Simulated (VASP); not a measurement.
CuNi (space group Cmmm): computed properties

Computed with PBEsol GGA, VASP's PBE PAW potentials (set 64) (plane waves; VASP 6.6.1).

| Property | Result |
|---|---|
| space group | Cmmm (65) |
| cell | a = 2.582 Å, b = 4.085 Å, c = 4.102 Å, α = β = γ = 90.00° |
| volume per atom | 10.82 Å³/atom |
| band gap (over mesh and band path) | none (metal, semimetal or under 0.01 eV) |
| cell moment | 0.00 μB |
| density | 9.38 g/cm³ |
| optical Γ-point spectrum | 69i, 181, 291 cm⁻¹ |

CuNi is modelled in the orthorhombic space group Cmmm (No. 65), Pearson symbol oS4. Conventional cell: a = 2.582 Å, b = 4.085 Å, c = 4.102 Å, α = β = γ = 90.00°. Cu on 2c is coordinated by 4 Cu at 2.417 Å and 2 Cu at 2.582 Å and 4 Ni at 2.424 Å and 4 Ni at 2.895 Å. Ni on 2a is coordinated by 4 Ni at 2.417 Å and 2 Ni at 2.582 Å and 4 Cu at 2.424 Å and 4 Cu at 2.895 Å. (Neighbours: up to the widest gap in distance over summed covalent radii, below 1.35, at either atom.)
(The calculation used a cell of 2 atoms; values per cell refer to that cell.)

The run has a spin-polarised start.

The structure comes from a computed database's CuNi entry (Cmmm); how it stands against other phases isn't given here. It was relaxed first. Symmetry was kept in the relaxation, and the result isn't a minimum: the imaginary optical mode (69i cm⁻¹) and a negative shear constant (C44 = −27 GPa) show that it is unstable to distortions that lower the symmetry. The values above belong to this hypothetical ordered cell, not to the real Cu–Ni alloy, which is an fcc solid solution.
